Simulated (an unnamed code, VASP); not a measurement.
**Cross-check of TiC between VASP and the unnamed code**

Wanted: the spread between two codes on one cell, functional and k mesh. Of the first pair: The structure shown is the start of the unnamed-code relaxation below; VASP solves that cell, so the two are compared at the walk's first step.

Calculated with the unnamed code; plane waves, with VASP 6.6.1 beside it; PBE.

### 1. The starting structure

The cell holds 4 atoms: 2 C and 2 Ti. Cell: a = 3.062 Å, b = 3.062 Å, c = 28.130 Å, α = 90.0°, β = 90.0°, γ = 90.0°. It derives from TiC. Vacuum lies along c. The height across the vacuum is the one that the program set for its solve, not the one typed.

### 2. The unnamed code: relaxation, PBE

The unnamed code runs on its PAW soft_1 files.

The two programs are compared at the cell with which this relaxation starts, whose forces are those of its first step.

Contents of input.yaml:

```yaml
crystal:
  lattice:
    - [2.165, 2.165, 0.0]
    - [-2.165, 2.165, 0.0]
    - [0.0, 0.0, 15.165]
  atoms:
    - { symbol: C, position: [0.5, 0.5, 0.428619] }
    - { symbol: C, position: [0.0, 0.0, 0.571381] }
    - { symbol: Ti, position: [0.0, 0.0, 0.428619] }
    - { symbol: Ti, position: [0.5, 0.5, 0.571381] }
  periodic: [true, true, false]
kpoints:
  mp_grid: { grid: [6, 6, 1] }
hamiltonian:
  xc: pbe
  pseudopotentials: { kind: paw, paw: { folder: soft_1 } }
scf:
  occupations: { method: gaussian, width: 0.1 }
output:
  forces: true
  stress: true
  eigenvalues: true
relax:
  adjacent_minimum: "off"
  f_tol: 0.05
  max_steps: 80
  cell: { stress_2d_tol: 0.02 }
```

Command:

```
> dft run input.yaml --threads 4 --pin off --max-ram 16384MiB --backend cpu --events-out ev --progress --plain --runs-dir out
```

Numbers of over 12 decimals in the logs are rounded to 6 here.

Log:

```text
Warning: crystal.periodic: the lattice vector that does not repeat stood 0.000° off the slab's normal, 15.165 Å along it as the deck builds it. The run solves the slab on a vector along the normal, 28.130 Å long, with every atom where it was (on the deck's vector they left 13.00 Å outside them, and the widest stretch free of ions among them is 2.16 Å). A fractional position that the run reports is one of the run's ce [...]
The last accepted step is kept in <dir> (removed where the run ends without a failure and the disk answers)
crystal.periodic: the lattice vector that does not repeat stood 0.000° off the slab's normal, 15.165 Å along it as the deck builds it. The run solves the slab on a vector along the normal, 28.130 Å long, with every atom where it was (on the deck's vector they left 13.00 Å outside them, and the widest stretch free of ions among them is 2.16 Å). A fractional position that the run reports is one of the run's cell, which [...]
Engine: dft, aarch64-unknown-linux-gnu
Pseudopotentials: kind: paw
Pseudopotential: C, paw, valence charge 4, recommended cutoff 420 eV (normal), soft_1/C.paw
Pseudopotential: Ti, paw, valence charge 12, recommended cutoff 420 eV (normal), soft_1/Ti.paw
Functional definition: PBE
  parameter kappa = 0.804
  parameter beta = 0.066725
  exchange = pbe_x(kappa = kappa, mu = beta*pi^2/3)
  correlation = pbe_c(beta = beta)
Crystal: 4 atoms, lattice volume = 263.703 Å³
Basis set: ecut = 420 eV, 5135 PW (Γ), exchange–correlation on 48×48×384 points (8 copies of the dense FFT grid, shifted against one another)
Bands: 20, of which v1, the nominal top of the filled ones, is band 16 counted from 1 (15 counted from 0)
Symmetry: 16 space group operations
Space group: P4/nmm (ITA 129), of the structure as read, at distance tolerance 6.4e-5 Å
k-points: 10 of 36
Non-local potential: C, projectors of the file, l = 0: 2, l = 1: 2, l = 2: 1
Non-local potential: Ti, projectors of the file, l = 0: 3, l = 1: 2, l = 2: 3, l = 3: 1
PAW form: soft (Blöchl's): semilocal exchange-correlation on the pseudo side does not see the compensation charge
PAW one-centre angular grid: C, 110 points (default); XC on 64 Gauss nodes
PAW one-centre angular grid: Ti, 590 points (default); XC on 64 Gauss nodes
Initial density: superposition of atomic densities (neutral atoms: chi_scale 0, normalization atom)
Initial wavefunctions: pseudopotential atomic-orbital guess
Functional: x = pbe(κ = 0.804, μ = 0.219515), c = pbe(β = 0.066725)
SCF iter   1: F=—  HF=-5509.419775 eV  |F-HF|=—  |Δ(HF+E_count)|=         —  Δρ=8.41e-2  dr2=3.06e1  ethr=3.10e-3  ⟨swp⟩=9.4  Hψ=1498  notcnv=0
preconditioner: auto → LDOS  [insulator: Δε(μ)=1.362 eV  Ē_g=8.054 eV  σ=0.100 eV  W_gap=0.51  n_scr=16 (ndim 8)  ℏωp=9.1 eV  f_vac=0.740  D(μ)=0.67/eV (n_scr^D=6)  ε∞_Penn≈2.3  β→1.0]
[...]
preconditioner: auto → LDOS  [insulator: Δε(μ)=0.348 eV  Ē_g=6.150 eV  σ=0.100 eV  W_gap=0.78  n_scr=16 (ndim 8)  ℏωp=9.4 eV  f_vac=0.774  D(μ)=1.08/eV (n_scr^D=6)  ε∞_Penn≈3.3  β→1.0]
SCF iter   2: F=—  HF=-5502.587212 eV  |F-HF|=—  |Δ(HF+E_count)|=   2.57e-4  Δρ=3.50e-5  dr2=3.59e-6  ethr=3.40e-9  ⟨swp⟩=2.9  Hψ=426  notcnv=0
SCF iter   3: F=—  HF=-5502.587212 eV  |F-HF|=—  |Δ(HF+E_count)|=   2.92e-7  Δρ=3.09e-5  dr2=2.98e-6  ethr=3.40e-9  ⟨swp⟩=2.9  Hψ=403  notcnv=0
SCF iter   4: F=—  HF=-5502.587212 eV  |F-HF|=—  |Δ(HF+E_count)|=   3.54e-7  Δρ=1.01e-5  dr2=3.06e-7  ethr=3.40e-9  ⟨swp⟩=2.9  Hψ=338  notcnv=0
SCF iter   5: F=—  HF=-5502.587212 eV  |F-HF|=—  |Δ(HF+E_count)|=   8.51e-9  Δρ=1.88e-6  dr2=1.10e-8  ethr=9.55e-10  ⟨swp⟩=3.2  Hψ=379  notcnv=0
SCF iter   6: F=—  HF=-5502.587212 eV  |F-HF|=—  |Δ(HF+E_count)|=   7.91e-9  Δρ=1.84e-7  dr2=8.79e-11  ethr=3.42e-11  ⟨swp⟩=2.9  Hψ=364  notcnv=0
SCF iter   7: F=—  HF=-5502.587212 eV  |F-HF|=—  |Δ(HF+E_count)|=  2.93e-10  Δρ=7.20e-8  dr2=5.78e-12  ethr=1.00e-12  ⟨swp⟩=3.6  Hψ=470  notcnv=0
SCF iter   8: F=-5502.587212 eV  HF=-5502.587212 eV  |F-HF|=4.00e-11  |Δ(HF+E_count)|=  2.27e-11  Δρ=4.10e-8  dr2=3.19e-12  ethr=1.00e-12  ⟨swp⟩=10.4  Hψ=1295  notcnv=0
SCF 7 converged in 8 iterations: F = -5502.587212 eV  dr2 = 3.19e-12
relax step   7: F+E_penalty+E_count = -5502.58721159 eV  Δ(F+E_penalty+E_count) = +2.228e-3 eV  max|allowed force component| = 6.118e-4 eV/Å  Δτ_max = 0.0000 Å  P = -0.025 N/m  Ω = 251.710 Å³  fix = [c, alpha, beta]  reactions: c +0.000 N/m  stress off target by 2.55e-2 N/m on what of the cell is left free  SCF on the basis re-selected at this cell (its energy is not comparable with the rows above)  (8 SCF iters)
[...]
relax step   8: F+E_penalty+E_count = -5502.58722167 eV  Δ(F+E_penalty+E_count) = -1.009e-5 eV  max|allowed force component| = 2.957e-5 eV/Å  Δτ_max = 0.0001 Å  P = -0.001 N/m  Ω = 251.671 Å³  energy of the carried Pulay correction = +8.836e-6 eV  fix = [c, alpha, beta]  reactions: c +0.000 N/m  (5 SCF iters, dr2 threshold 1.09e-9 eV, accepted)
[...]
relax step   9: F+E_penalty+E_count = -5502.58722167 eV  Δ(F+E_penalty+E_count) = -3.092e-11 eV  max|allowed force component| = 3.056e-5 eV/Å  Δτ_max = 0.0000 Å  P = -0.001 N/m  Ω = 251.671 Å³  fix = [c, alpha, beta]  reactions: c +0.000 N/m  stress off target by 8.56e-4 N/m on what of the cell is left free  SCF on the basis re-selected at this cell (its energy is not comparable with the rows above)  (7 SCF iters)
basis re-selected at this cell: Δ(F+E_penalty+E_count) = -3.092e-11 eV, ΔP = -0.000 N/m vs the last step (what re-selecting the basis moved, of the pressure what is left beyond the Pulay correction that the steps carried, after the strain that the cell walked since its last selection, with what the two solves' SCF thresholds leave and, on support functions, any second-order correction that the steps lacked; it is no  [...]
SCF converged after 7 iterations
Free energy (F): -5502.587222 eV
Harris-Foulkes:  -5502.587222 eV  (|F-HF|=2.00e-11)
Internal energy: -5502.581799 eV  (E = F + TS)
E sigma→0 (E₀):  -5502.584510 eV
Entropy (-TS):   -0.005423 eV (-1.356 meV/atom)
Fermi energy:    -3.848634 eV
--- Per-component energies (eV) ---
  E_band       = -811.680158
  E_kinetic    = 730.552088
  E_local      = -61029.340454  (includes V_loc(G=0)·N_el)
  E_nonlocal   = 167.127124
  E_hartree    = 30043.860076
  E_xc         = -327.267565
  E_vxc        = -408.080330  (∫ρ·V_xc dr)
  E_paw        = -2282.139371  (= ΣΔE_a)
  E_vpaw       = -359.658623  (= ΣTr[D̂ρ^β])
  E_aug_tail   = -0.000133  (compensation charges beyond the density's cutoff)
  E_ewald      = 27194.626436
  E_smearing   = -0.005423  (= −TS)
  E_closure    = 0.000000  (closes the sum)
  Σ components = -5502.587222   (vs F -5502.587222, Δ=0.00e0)
--- Forces (eV/Å), atoms counted from 1 ---
  atom   1  C      0.00000000     0.00000000    -0.00000640
  atom   2  C      0.00000000     0.00000000     0.00000640
  atom   3  Ti    -0.00000000     0.00000000     0.00003056
  atom   4  Ti    -0.00000000     0.00000000    -0.00003056
  max |Σ_I F_I| component: 8.08e-28 eV/Å
--- 2D stress c σ (N/m, compression-positive) ---
       -0.000856      -0.000000       0.000000
       -0.000000      -0.000856       0.000000
        0.000000       0.000000       0.000000
  P = ½ c Tr σ = -0.0009 N/m
--- Band table (eV; the first three rows and the last of 10) ---
  k-point 0: bands = [... 12 lower, -5.1228, -3.7620, -3.5261, -3.5261, -3.0341, -2.9096, -2.9096, -1.9244]
  k-point 1: bands = [... 12 lower, -5.7821, -5.0485, -4.6861, -4.5365, -2.8501, -2.8492, -2.1709, -2.0174]
  k-point 2: bands = [... 12 lower, -6.4081, -6.1467, -6.0076, -5.9637, -2.0986, -2.0230, -1.8308, -1.2067]
  k-point 9: bands = [... 12 lower, -5.3244, -5.3244, -4.4963, -4.4963, -4.1428, -4.1428, -0.6552, -0.6552]
--- Relaxed structure (7 steps of the walk, 7 accepted, 2 SCFs on fresh bases) ---
  F+E_penalty+E_count = -5502.58722167 eV   max|allowed force component| = 3.056e-5 eV/Å   (the final SCF, on the basis selected at the relaxed cell)
  cell:  # Å, volume = 251.6709 Å³
    - [2.115032, 2.115032, 0.0]
    - [-2.115032, 2.115032, 0.0]
    - [0.0, 0.0, 28.12997146]
  atoms:
    - { symbol: C, position: [0.5, 0.5, 0.229664] }
    - { symbol: C, position: [0, 0, 0.309441] }
    - { symbol: Ti, position: [0, 0, 0.232949] }
    - { symbol: Ti, position: [0.5, 0.5, 0.306156] }
```

Elapsed: 9.7 s, on 4 threads of Arm Neoverse V2, shared host; peak memory 0.55 GiB.

### 3. VASP: single point, PBE, start cell, pair 1

The same cell, functional, mesh and smearing now go to VASP, with its own data sets.

Lines of VASP's logs that name or quote its potential files are left out.

Contents of INCAR:

```
SYSTEM = TiC
PREC = Accurate
ENCUT = 520
EDIFF = 1E-06
NELM = 120
ISMEAR = 0
SIGMA = 0.1
LREAL = .FALSE.
ALGO = Normal
GGA = PE
NBANDS = 22
LASPH = .TRUE.
LORBIT = 11
LWAVE = .FALSE.
LCHARG = .FALSE.
ISIF = 2
LDIPOL = .TRUE.
IDIPOL = 3
DIPOL = 0.5 0.5 0.27
LVHAR = .TRUE.
GGA_COMPAT = .FALSE.
NELMDL = -8
KPAR = 2
```

Contents of POSCAR:

```
TiC
1.0
    2.1650000000      2.1650000000      0.0000000000
   -2.1650000000      2.1650000000      0.0000000000
    0.0000000000      0.0000000000     28.1299710000
C Ti
2 2
Direct
    0.5000000000      0.5000000000      0.2310705191
    0.0000000000      0.0000000000      0.3080341960
    0.0000000000      0.0000000000      0.2310705191
    0.5000000000      0.5000000000      0.3080341960
```

Contents of KPOINTS:

```
Automatic mesh
0
Gamma
6 6 1
0 0 0
```

The projector-augmented-wave data sets are C and Ti_sv (PBE family, release 64).

Command:

```
> mpirun -np 2 vasp_std
```

Log:

```text
[banner, memory and clock lines left out]
running    2 mpi-ranks, on    1 nodes
 distrk:  each k-point on    1 cores,    2 groups
 distr:  one band on    1 cores,    1 groups

 POSCAR found type information on POSCAR C Ti
 POSCAR found :  2 types and       4 ions
 LDA part: xc-table for (Slater+PW92), standard interpolation
 POSCAR, INCAR and KPOINTS ok, starting setup
 FFT: planning ... GRIDC
 FFT: planning ... GRID_SOFT
 FFT: planning ... GRID
 WAVECAR not read
 entering main loop
       N       E                     dE             d eps       ncg     rms          rms(c)
DAV:   1     0.289722501380E+03    0.28972E+03   -0.16015E+04   560   0.121E+03
DAV:   2     0.100080732987E+01   -0.28872E+03   -0.27637E+03   534   0.355E+02
DAV:   3    -0.441837192535E+02   -0.45185E+02   -0.44156E+02   784   0.123E+02
DAV:   4    -0.484634256704E+02   -0.42797E+01   -0.42598E+01   666   0.342E+01
DAV:   5    -0.488416425525E+02   -0.37822E+00   -0.37820E+00   644   0.784E+00
DAV:   6    -0.488490594265E+02   -0.74169E-02   -0.74168E-02   664   0.155E+00
DAV:   7    -0.488492689267E+02   -0.20950E-03   -0.20950E-03   660   0.227E-01
DAV:   8    -0.488492737668E+02   -0.48401E-05   -0.48400E-05   696   0.381E-02    0.246E+01
DAV:   9    -0.376778607261E+02    0.11171E+02   -0.11398E+02   570   0.794E+01    0.115E+01
DAV:  10    -0.356801818494E+02    0.19977E+01   -0.23102E+01   566   0.368E+01    0.600E+00
DAV:  11    -0.353548962815E+02    0.32529E+00   -0.16950E+00   586   0.112E+01    0.181E+00
DAV:  12    -0.353178758688E+02    0.37020E-01   -0.24984E-01   678   0.314E+00    0.998E-01
DAV:  13    -0.353010739391E+02    0.16802E-01   -0.18713E-01   612   0.338E+00    0.822E-01
DAV:  14    -0.352871311643E+02    0.13943E-01   -0.89009E-02   614   0.224E+00    0.177E-01
[...]
DAV:  20    -0.352849874253E+02   -0.35101E-03   -0.54458E-05   530   0.344E-02    0.529E-03
DAV:  21    -0.352850802321E+02   -0.92807E-04   -0.82968E-06   496   0.114E-02    0.408E-03
DAV:  22    -0.352852643633E+02   -0.18413E-03   -0.26549E-05   452   0.159E-02    0.186E-03
DAV:  23    -0.352853261959E+02   -0.61833E-04   -0.77441E-06   494   0.790E-03    0.146E-03
DAV:  24    -0.352853476965E+02   -0.21501E-04   -0.63823E-07   408   0.455E-03    0.560E-04
DAV:  25    -0.352853566047E+02   -0.89082E-05   -0.30081E-07   396   0.211E-03    0.428E-04
DAV:  26    -0.352853611834E+02   -0.45787E-05   -0.99463E-08   366   0.114E-03    0.428E-04
DAV:  27    -0.352853618356E+02   -0.65222E-06   -0.36569E-08   310   0.127E-03
   1 F= -.35285362E+02 E0= -.35281879E+02  d E =-.696528E-02
```

Parts of OUTCAR (step 3):

```text
ion  position               nearest neighbor table
   1  0.500  0.500  0.231-   4 2.16   3 2.17   3 2.17   3 2.17   3 2.17
   2  0.000  0.000  0.308-   3 2.16   4 2.17   4 2.17   4 2.17   4 2.17
   3  0.000  0.000  0.231-   2 2.16   1 2.17   1 2.17   1 2.17   1 2.17
   4  0.500  0.500  0.308-   1 2.16   2 2.17   2 2.17   2 2.17   2 2.17

  LATTYP: Found a simple tetragonal cell.
 ALAT       =     3.0617723625
 C/A-ratio  =     9.1874795606

 Subroutine GETGRP returns: Found 16 space group operations
 (whereof  8 operations were pure point group operations)

The static configuration has the point symmetry C_4v.
 The point group associated with its full space group is D_4h.

 Found     10 irreducible k-points:

   k-points           NKPTS =     10   k-points in BZ     NKDIM =     10   number of bands    NBANDS=     22

   dimension x,y,z NGX =    24 NGY =   24 NGZ =  210
   dimension x,y,z NGXF=    48 NGYF=   48 NGZF=  420

   ENCUT  =  520.0 eV  38.22 Ry    6.18 a.u.   5.69  5.69 52.30*2*pi/ulx,y,z

   NELECT =      32.0000    total number of electrons

 k-points in reciprocal lattice and weights: Automatic mesh
   0.00000000  0.00000000  0.00000000       0.028
   0.16666667  0.00000000  0.00000000       0.111
   0.33333333  0.00000000  0.00000000       0.111
   0.50000000  0.00000000  0.00000000       0.056
   0.16666667  0.16666667  0.00000000       0.111
   0.33333333  0.16666667  0.00000000       0.222
   0.50000000  0.16666667  0.00000000       0.111
   0.33333333  0.33333333  0.00000000       0.111
   0.50000000  0.33333333  0.00000000       0.111
   0.50000000  0.50000000  0.00000000       0.028

 dipolmoment           0.000000      0.000000      0.000001 electrons x Angstroem

 average (electrostatic) potential at core
       1 -55.2527       2 -55.2527       3 -82.4498       4 -82.4498

 E-fermi :  -1.5131

 k-point     1 :       0.0000    0.0000    0.0000
  band No.  band energies     occupation
    ...
     12      -3.5283      2.00000
     13      -2.6044      2.00000
     14      -1.5539      1.43550
     15      -1.5539      1.43550
     16      -1.4728      0.56805
     17      -0.9589      0.00000
     18      -0.4788      0.00000
     19      -0.4788      0.00000
     20       0.3626      0.00000
     21       0.4880      0.00000
    ...

 k-point     2 :       0.1667    0.0000    0.0000
  band No.  band energies     occupation
    ...
     12      -4.0739      2.00000
     13      -3.2494      2.00000
     14      -2.6451      2.00000
     15      -2.4784      2.00000
     16      -2.1056      2.00000
     17      -0.7503      0.00000
     18      -0.7496      0.00000
     19       0.0642      0.00000
     20       0.2076      0.00000
     21       0.3607      0.00000
    ...

 k-point     3 :       0.3333    0.0000    0.0000
  band No.  band energies     occupation
    ...
     12      -4.8979      2.00000
     13      -4.0732      2.00000
     14      -3.6079      2.00000
     15      -3.5924      2.00000
     16      -3.4735      2.00000
     17      -0.0612      0.00000
     18       0.0933      0.00000
     19       0.3046      0.00000
     20       0.9701      0.00000
     21       0.9852      0.00000
    ...

  Total       -4.1025280     -4.1025280     -2.3893962      0.0000000      0.0000000      0.0000000
  in kB      -24.9256825    -24.9256825    -14.5172270      0.0000000      0.0000000      0.0000000
  external PRESSURE =     -21.4561973 kB  Pullay stress =       0.0000000 kB

  energy-cutoff  :      520.00
  volume of cell :      263.70
      direct lattice vectors                 reciprocal lattice vectors
     2.165000000  2.165000000  0.000000000     0.230946882  0.230946882  0.000000000
    -2.165000000  2.165000000  0.000000000    -0.230946882  0.230946882  0.000000000
     0.000000000  0.000000000 28.129971000     0.000000000  0.000000000  0.035549272

 POSITION                                       TOTAL-FORCE (eV/Angst)
 -----------------------------------------------------------------------------------
      0.00000      2.16500      6.50001         0.000000      0.000000     -0.170594
      0.00000      0.00000      8.66499        -0.000000     -0.000000      0.170594
      0.00000      0.00000      6.50001         0.000000      0.000000      1.265352
      0.00000      2.16500      8.66499        -0.000000     -0.000000     -1.265352
 -----------------------------------------------------------------------------------
    total drift:                               -0.000000      0.000000     -0.000067

  FREE ENERGIE OF THE ION-ELECTRON SYSTEM (eV)
  ---------------------------------------------------
  free  energy   TOTEN  =       -35.2853618356 eV

  energy  without entropy=      -35.2783965512  energy(sigma->0) =      -35.28187919

 vacuum level on the upper side and lower side of the slab         2.050         2.050

 total charge
# of ion       s       p       d       tot
------------------------------------------
    1        0.895   1.457   0.000   2.352
    2        0.895   1.457   0.000   2.352
    3        2.190   6.202   1.900  10.291
    4        2.190   6.202   1.900  10.291
--------------------------------------------------
tot          6.169  15.318   3.800  25.287

[... 3 further parts left out ...]
```

The run ends at a pressure of -2.15 GPa, with forces up to 1.3 eV/Å.

### 4. Differences

Known differences besides the potentials themselves: the unnamed code cuts the interaction across the vacuum, VASP repeats the sheet with a dipole correction (LDIPOL); the cutoff is 420 eV in the unnamed code and 520 eV in VASP. Total energies have different zeros and are not compared.

Forces (eV/Å; atoms numbered as in POSCAR):

| atom | unnamed code x, y, z | VASP x, y, z |
| --- | --- | --- |
| C1 | 0.000, 0.000, -0.163 | 0.000, 0.000, -0.171 |
| C2 | 0.000, 0.000, 0.163 | 0.000, 0.000, 0.171 |
| Ti3 | 0.000, 0.000, 1.265 | 0.000, 0.000, 1.265 |
| Ti4 | 0.000, 0.000, -1.265 | 0.000, 0.000, -1.265 |

The forces differ by 3.1 meV/Å r.m.s., which is 0.6 % of the r.m.s. force of 0.521 eV/Å (both taken over all components). Where the cell holds vacuum, a pressure given here is an average over it and none of the material.

### 5. The unnamed code: relaxation, PBE

This run makes the geometry at which the two programs are then compared.

The structure compared here is the end of the unnamed-code relaxation.

This is the run of step 2 again, met here at its other cell.

[end of part 1 of 2]

[Lines on the potential files, build, host, timing and source positions are cut from VASP's logs without a mark.]

[Logs are printed without paths, hosts, clocks, repeated set-up lines and the standing remarks that a program may print on its own settings, such as how far it seeks lower states.]

[Hosts, paths, dates, database ids (printed as entryN), source tags and the programs' standing remarks are cut or masked in the printed files.]

[VASP runs that did not converge can be left out without a line of their own.]
